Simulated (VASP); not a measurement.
Given:

```yaml
crystal:
  lattice:
    - [-1.56505, 1.56505, 1.56505]
    - [1.56505, -1.56505, 1.56505]
    - [1.56505, 1.56505, -1.56505]
  atoms:
    - { symbol: Mo, position: [0.00000, 0.00000, 0.00000] }
```

All values below come from PBEsol GGA, VASP's PBE PAW potentials (set 64) (plane waves; VASP). Numerical set-up: 480 eV cut-off, 20×20×20 Γ-centred mesh, first-order Methfessel-Paxton smearing of 0.10 eV, potentials Mo_sv.

Each row applies one change to this cell, which was relaxed at other settings and keeps the small stress of the first row; at a fixed cut-off the stress holds a Pulay part, so it need not integrate to ΔE exactly. Stress is in GPa, positive when the cell is compressed.

```
change                      ΔE (meV/atom)     σxx     σyy     σzz  largest shear component, with its sign (GPa)  largest force (eV/Å)
--------------------------  -------------  ------  ------  ------  --------------------------------------------  --------------------
none                                  0.0    0.57    0.57    0.57                                          0.00                 0.000
isotropic strain of +0.5 %            2.1   -3.53   -3.53   -3.53                                          0.00                 0.000
isotropic strain of -0.5 %            4.0    4.94    4.94    4.94                                          0.00                 0.000
isotropic strain of +1.0 %            9.9   -7.37   -7.37   -7.37                                          0.00                 0.000
isotropic strain of -1.0 %           14.3    9.62    9.62    9.62                                          0.00                 0.000
isotropic strain of +1.5 %           23.3  -10.97  -10.97  -10.97                                          0.00                 0.000
isotropic strain of -1.5 %           31.3   14.62   14.62   14.62                                          0.00                 0.000
isotropic strain of +2.0 %           42.0  -14.31  -14.31  -14.31                                          0.00                 0.000
isotropic strain of -2.0 %           55.4   19.96   19.96   19.96                                          0.00                 0.000
isotropic strain of +2.5 %           65.8  -17.43  -17.43  -17.43                                          0.00                 0.000
isotropic strain of -2.5 %           86.7   25.62   25.62   25.62                                          0.00                 0.000
isotropic strain of +3.0 %           94.3  -20.32  -20.32  -20.32                                          0.00                 0.000
isotropic strain of -3.0 %          125.6   31.60   31.60   31.60                                          0.00                 0.000
```

Failed runs are left out, and for metals the shear rows, which the mesh's noise covers.

The compound is Mo in the bcc structure.
